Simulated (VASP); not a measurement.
# BiN (I4mm) in VASP: vibrations by perturbation theory with RPBE

Aim: the vibrations by perturbation theory of BiN with RPBE.

All numbers are computed with VASP 6.6.1; they aren't measurements. Logs are shortened: lines on timing, memory, paths and dates and some standing lists are left out, and cuts for length are marked.

## 1. The cell of the first run

The structure is tetragonal, space group I4mm (No. 107). Conventional cell: a = 3.636 Å, b = 3.636 Å, c = 5.528 Å, α = 90.00°, β = 90.00°, γ = 90.00°. Bi (site symmetry 4mm) has 5 N at 2.27 to 2.62 Å within 3.0 Å. N (site symmetry 4mm) has 5 Bi at 2.27 to 2.62 Å within 3.0 Å.

## 2. Vibrations by perturbation theory, RPBE

INCAR

```
SYSTEM = BiN
ALGO = Normal ; EDIFF = 1E-8
ENCUT = 520 ; GGA = RP
IBRION = 8 ; ISIF = 2
ISMEAR = 0 ; LASPH = .True.
LCHARG = .False. ; LEPSILON = .True.
LREAL = .False. ; LWAVE = .False.
NELM = 80 ; NSW = 1
PREC = Accurate ; SIGMA = 0.01
```

KPOINTS

```
k-points
0
Gamma
  10 10 10
  0 0 0
```

POSCAR

```
BiN
1.0
   -1.8179073335      1.8179073335      2.7642221991
    1.8179073335     -1.8179073335      2.7642221991
    1.8179073335      1.8179073335     -2.7642221991
Bi N
1 1
Direct
    0.5158028894      0.5158028894      0.0000000000
    0.9265775762      0.9265775762      0.0000000000
```

Potentials or basis: VASP PAW PBE potentials, release 64 (Bi_d, N).

On the command line:

```sh
cat potpaw_PBE.64/Bi_d/POTCAR potpaw_PBE.64/N/POTCAR > POTCAR
mpirun -np 1 vasp_std > vasp.out
```

OUTCAR:

```text
SYSTEM = BiN
   EDIFF = 1E-8
   ENCUT = 520
   GGA = RP
   IBRION = 8
   ISIF = 2
   ISMEAR = 0
   LASPH = .True.
   LEPSILON = .True.
   LREAL = .False.
   NELM = 80
   NSW = 1
   PREC = Accurate

 ion  position               nearest neighbor table
   1  0.516  0.516  0.000-   2 2.27   2 2.62   2 2.62   2 2.62   2 2.62
   2  0.927  0.927  0.000-   1 2.27   1 2.62   1 2.62   1 2.62   1 2.62

  LATTYP: Found a body centered tetragonal cell.
 ALAT       =     3.6358146670
 C/A-ratio  =     1.5205517620

  Lattice vectors:

 A1 = (  -1.8179073335,   1.8179073335,   2.7642221991)
 A2 = (   1.8179073335,  -1.8179073335,   2.7642221991)
 A3 = (   1.8179073335,   1.8179073335,  -2.7642221991)

Analysis of symmetry for initial positions (statically):
=====================================================================
 Subroutine PRICEL returns:
 Original cell was already a primitive cell.

 Routine SETGRP: Setting up the symmetry group for a
 body centered tetragonal supercell.

 Subroutine GETGRP returns: Found  8 space group operations
 (whereof  8 operations were pure point group operations)
 out of a pool of 16 trial point group operations.

The static configuration has the point symmetry C_4v.

Analysis of symmetry for dynamics (positions and initial velocities):
=====================================================================
 Subroutine PRICEL returns:
 Original cell was already a primitive cell.

 Routine SETGRP: Setting up the symmetry group for a
 body centered tetragonal supercell.

 Subroutine GETGRP returns: Found  8 space group operations
 (whereof  8 operations were pure point group operations)
 out of a pool of 16 trial point group operations.

The dynamic configuration has the point symmetry C_4v.

 Subroutine INISYM returns: Found  8 space group operations
 (whereof  8 operations are pure point group operations),
 and found     1 'primitive' translations

----------------------------------------------------------------------------------------

                                     Primitive cell

  volume of cell :      36.5407

  direct lattice vectors                    reciprocal lattice vectors
    -1.817907334  1.817907334  2.764222199     0.000000000  0.275041522  0.180882709
     1.817907334 -1.817907334  2.764222199     0.275041522  0.000000000  0.180882709
     1.817907334  1.817907334 -2.764222199     0.275041522  0.275041522  0.000000000

  length of vectors
     3.774983247  3.774983247  3.774983247     0.329190512  0.329190512  0.388967451

  position of ions in fractional coordinates (direct lattice)
     0.515802889  0.515802889  0.000000000
     0.926577576  0.926577576  0.000000000

  ion indices of the primitive-cell ions
   primitive index   ion index
                 1           1
                 2           2

----------------------------------------------------------------------------------------

 KPOINTS: k-points

Automatic generation of k-mesh.
 Grid dimensions read from file:
 generate k-points for:   10   10   10

 Generating k-lattice:

  Cartesian coordinates                     Fractional coordinates (reciprocal lattice)
     0.000000000  0.027504152  0.018088271     0.100000000 -0.000000000  0.000000000
     0.027504152  0.000000000  0.018088271    -0.000000000  0.100000000  0.000000000
     0.027504152  0.027504152  0.000000000     0.000000000  0.000000000  0.100000000

  Length of vectors
     0.032919051  0.032919051  0.038896745

  Shift w.r.t. Gamma in fractional coordinates (k-lattice)
     0.000000000  0.000000000  0.000000000

 Subroutine IBZKPT returns following result:
 ===========================================

 Found    102 irreducible k-points:

 Following reciprocal coordinates:
            Coordinates               Weight
  0.000000  0.000000  0.000000      1.000000
  0.100000 -0.000000  0.000000      8.000000
  0.200000 -0.000000  0.000000      8.000000
  0.300000 -0.000000  0.000000      8.000000
[... 520 lines left out ...]
    total drift:                                0.000000      0.000000      0.000142

  FREE ENERGIE OF THE ION-ELECTRON SYSTEM (eV)
  ---------------------------------------------------
  free  energy   TOTEN  =        -9.9893126468 eV

  energy  without entropy=       -9.9893126468  energy(sigma->0) =       -9.98931265

 HEAD OF MICROSCOPIC STATIC DIELECTRIC TENSOR (INDEPENDENT PARTICLE, excluding Hartree and local field effects)
 ------------------------------------------------------
          30.038210     0.000000     0.000000
           0.000000    30.038210     0.000000
           0.000000    -0.000000    19.592219
 ------------------------------------------------------

 Free energy of the ion-electron system (eV)
  ---------------------------------------------------
  ---------------------------------------------------
  free energy    TOTEN  =        -2.98235191 eV

  energy without entropy =       -2.98235191

------------------------ aborting loop because EDIFF is reached ----------------------------------------

--------------------------------------- Ionic step        2  -------------------------------------------

------------------------ aborting loop because EDIFF is reached ----------------------------------------

--------------------------------------- Ionic step        3  -------------------------------------------

------------------------ aborting loop because EDIFF is reached ----------------------------------------

 PIEZOELECTRIC TENSOR FIELD DIRECTION 3  (e Angst)
 -----------------------------------------------------------------------------
     2.07288  0.00000  0.00000           ( -0.05167  0.00000  0.00000)
     0.00000  2.07288  0.00000           (  0.00000 -0.05167  0.00000)
     0.00000  0.00000 -4.27716           (  0.00000  0.00000 -0.31218)

 PIEZOELECTRIC TENSOR FIELD DIRECTION 3  (C/m^2)
 -----------------------------------------------------------------------------
     0.90888  0.00000  0.00000
     0.00000  0.90888  0.00000
     0.00000  0.00000 -1.87538

--------------------------------------- Ionic step        4  -------------------------------------------

------------------------ aborting loop because EDIFF is reached ----------------------------------------

[... ionic steps 5 to 5 ...]

--------------------------------------- Ionic step        6  -------------------------------------------

------------------------ aborting loop because EDIFF is reached ----------------------------------------

--------------------------------------- Ionic step        7  -------------------------------------------

------------------------ aborting loop because EDIFF is reached ----------------------------------------

[... ionic steps 8 to 8 ...]

--------------------------------------- Ionic step        9  -------------------------------------------

 Free energy of the ion-electron system (eV)
  ---------------------------------------------------
  ---------------------------------------------------
  free energy    TOTEN  =        -0.22657080 eV

  energy without entropy =       -0.22657080

------------------------ aborting loop because EDIFF is reached ----------------------------------------

 INTERNAL STRAIN TENSOR  FOR ION    2  DIRECTION 3   (eV/Angst):
 -----------------------------------------------------------------------------
    -1.30253  0.00000  0.00000
     0.00000 -1.30253 -0.00000
     0.00000  0.00000-11.87448

 MACROSCOPIC STATIC DIELECTRIC TENSOR (including local field effects in DFT)
 ------------------------------------------------------
          29.291830     0.000000     0.000000
          -0.000000    29.291830     0.000000
           0.000000     0.000000    18.576558
 ------------------------------------------------------

 PIEZOELECTRIC TENSOR (including local field effects)  for field in x, y, z        (e  Angst)
          XX          YY          ZZ          XY          YZ          ZX
  --------------------------------------------------------------------------------
  x     0.00000     0.00000     0.00000     0.00000     0.00000     3.92309
  y     0.00000    -0.00000     0.00000     0.00000     3.92309     0.00000
  z     2.07288     2.07288    -4.27716     0.00000     0.00000     0.00000

 PIEZOELECTRIC TENSOR (including local field effects)  for field in x, y, z        (C/m^2)
          XX          YY          ZZ          XY          YZ          ZX
  --------------------------------------------------------------------------------
  x     0.00000     0.00000     0.00000     0.00000     0.00000     1.72014
  y     0.00000    -0.00000     0.00000     0.00000     1.72014     0.00000
  z     0.90888     0.90888    -1.87538     0.00000     0.00000     0.00000

 BORN EFFECTIVE CHARGES (including local field effects) (in |e|, cummulative output)
 ---------------------------------------------------------------------------------
 ion    1
    1     4.64923    -0.00000     0.00000
    2     0.00000     4.64923     0.00000
    3     0.00000     0.00000     3.86630
 ion    2
    1    -4.64923     0.00000    -0.00000
    2    -0.00000    -4.64923     0.00000
    3     0.00000     0.00000    -3.86630

 INTERNAL STRAIN TENSOR FOR ION    2 for displacements in x,y,z  (eV/Angst):
          X           Y           Z          XY          YZ          ZX
  --------------------------------------------------------------------------------
  x     0.00000     0.00000     0.00000     0.00000     0.00000    -3.63139
  y     0.00000     0.00000     0.00000     0.00000    -3.01244     0.00000
  z    -1.30253    -1.30253   -11.87448     0.00000     0.00000     0.00000

 SECOND DERIVATIVES (NOT SYMMETRIZED)
 ------------------------------------
               1X          1Y          1Z          2X          2Y          2Z
  1X    -0.678877    0.000000    0.000000    0.678877   -0.000000    0.000000
  1Y    -0.000000   -0.678877    0.000000    0.000000    0.678877    0.000000
  1Z     0.000000    0.000000   -5.997644    0.000000    0.000000    5.997644
  2X     0.685450    0.000000    0.000000   -0.685450   -0.000000    0.000000
  2Y    -0.000000    0.685450    0.000000    0.000000   -0.685450    0.000000
  2Z     0.000000    0.000000    5.993121    0.000000    0.000000   -5.993121

 Eigenvectors and eigenvalues of the dynamical matrix
 ----------------------------------------------------

   1 f  =   10.565488 THz    66.384920 2PiTHz  352.426750 cm-1    43.695328 meV
             X         Y         Z           dx          dy          dz
      0.000000  0.000000  2.851588     0.000000    0.000000   -0.250668
      0.000000  0.000000  5.122533     0.000000    0.000000    0.968073
[... 21 lines left out ...]
   6 f/i=    0.004157 THz     0.026122 2PiTHz    0.138678 cm-1     0.017194 meV
             X         Y         Z           dx          dy          dz
      0.000000  0.000000  2.851588    -0.968387    0.000000    0.000000
      0.000000  0.000000  5.122533    -0.249453    0.000000    0.000000

--------------------------------------------------------------------------------------------------------

 MACROSCOPIC STATIC DIELECTRIC TENSOR IONIC CONTRIBUTION
 ------------------------------------------------------
         156.912646     0.000000     0.000000
           0.000000   156.912646    -0.000000
           0.000000    -0.000000    12.347033
 ------------------------------------------------------

 ELASTIC MODULI CONTR FROM IONIC RELAXATION (kBar)
 Direction    XX          YY          ZZ          XY          YZ          ZX
 --------------------------------------------------------------------------------
 XX         -13.2901    -13.2901   -115.4599      0.0000      0.0000      0.0000
 YY         -13.2901    -13.2901   -115.4599      0.0000      0.0000      0.0000
 ZZ        -115.4599   -115.4599  -1003.0746      0.0000      0.0000      0.0000
 XY           0.0000      0.0000      0.0000      0.0000      0.0000      0.0000
 YZ           0.0000      0.0000      0.0000      0.0000   -623.1260      0.0000
 ZX           0.0000      0.0000      0.0000      0.0000      0.0000   -864.3663
 --------------------------------------------------------------------------------

 PIEZOELECTRIC TENSOR IONIC CONTR  for field in x, y, z        (C/m^2)
          XX          YY          ZZ          XY          YZ          ZX
  --------------------------------------------------------------------------------
  x     0.00000     0.00000     0.00000     0.00000    -0.00000    10.95848
  y    -0.00000    -0.00000    -0.00000     0.00000     9.30442     0.00000
  z     0.38117     0.38117     3.31147     0.00000    -0.00000     0.00000
```

Wall time 18 min (1 thread of Intel Xeon Platinum 8488C (Sapphire Rapids), shared host); peak memory 0.48 GiB.

Results:

```yaml
Electronic_dielectric_tensor_diagonal: 29.29, 29.29, 18.58
Born_charges_mean_of_the_diagonal: Bi +4.39; N -4.39 e
Highest_phonon_frequency_at_Γ: 352 cm⁻¹
```

Phonon frequencies in cm⁻¹ (negative: imaginary):
| q point | frequencies |
| --- | --- |
| (0.000, 0.000, 0.000) | 0 0 0 119 119 352 |

Electronic dielectric tensor:
```
29.29  0.00  0.00
 0.00 29.29  0.00
 0.00  0.00 18.58
```

Born effective charge tensors (e):
atom 1, Bi
```
4.65 0.00 0.00
0.00 4.65 0.00
0.00 0.00 3.87
```
atom 2, N
```
-4.65  0.00  0.00
 0.00 -4.65  0.00
 0.00  0.00 -3.87
```

Caveat: spin-orbit coupling is left out, which moves the levels of the heavy elements.
